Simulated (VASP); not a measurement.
Level of theory: PBE GGA with D3 dispersion (zero damping), VASP's PBE PAW potentials (set 64) (plane waves; VASP).

The input files of a VASP run:

### INCAR
```
! general
SYSTEM = Na2S
PREC   = Accurate
ENCUT  = 520   ! plane-wave cut-off (eV)
LREAL  = .FALSE.   ! projection in real space or not
LASPH  = .TRUE.   ! aspherical one-centre terms

! electronic loop
EDIFF  = 1E-6   ! SCF stop (eV)
NELM   = 100
ALGO   = Normal   ! blocked Davidson

! smearing
ISMEAR = 0
SIGMA  = 0.05   ! width (eV)

! functional
GGA    = PE
IVDW   = 11

! ions
IBRION = 2   ! conjugate gradients
NSW    = 60
ISIF   = 3   ! ions, shape and volume
EDIFFG = -0.02

! output
LWAVE  = .FALSE.
LCHARG = .FALSE.
```

POSCAR:
```
Na2S
1
    0.0000000000     3.2120710660     3.2120710660
    3.2120710660     0.0000000000     3.2120710660
    3.2120710660     3.2120710660     0.0000000000
Na S
2 1
Direct
  0.2500000000   0.2500000000   0.2500000000
  0.7500000000   0.7500000000   0.7500000000
  0.0000000000   0.0000000000   0.0000000000
```

KPOINTS:
```
Automatic mesh
0
Gamma
6 6 6
0 0 0
```

POTCAR, in this order: Na_pv S (PBE.64 set). Program: vasp_std.

Problem. What does the run give for the energy per atom (σ→0), dispersion energy, volume per atom, band gap (on the k-mesh)?

Solution. 
```
Quantity                          Result
------------------------  --------------
energy per atom (σ→0)     -3.526 eV/atom
dispersion energy               -624 meV
band gap (on the k-mesh)         2.64 eV
volume per atom            22.28 Å³/atom
```

File OSZICAR:
```
...
       N       E                     dE             d eps       ncg     rms          rms(c)
DAV:   1    -0.996109942796E+01   -0.15168E-01   -0.20918E-01   544   0.815E+00    0.624E-01
DAV:   2    -0.995484257995E+01    0.62568E-02   -0.99593E-03   544   0.127E+00    0.284E-01
DAV:   3    -0.995335302131E+01    0.14896E-02   -0.26433E-03   526   0.740E-01    0.122E-01
DAV:   4    -0.995319608321E+01    0.15694E-03   -0.96494E-05   502   0.871E-02    0.531E-02
DAV:   5    -0.995316792307E+01    0.28160E-04   -0.49079E-06   472   0.253E-02    0.196E-02
DAV:   6    -0.995316700084E+01    0.92223E-06   -0.59287E-07   230   0.143E-02
   2 F= -.10577308E+02 E0= -.10577308E+02  d E =-.104305E-02
```

The compound is Na2S in the antifluorite structure. This run relaxes it. Symmetry was kept, so distortions that lower it aren't found. The start is the result of an earlier pass.
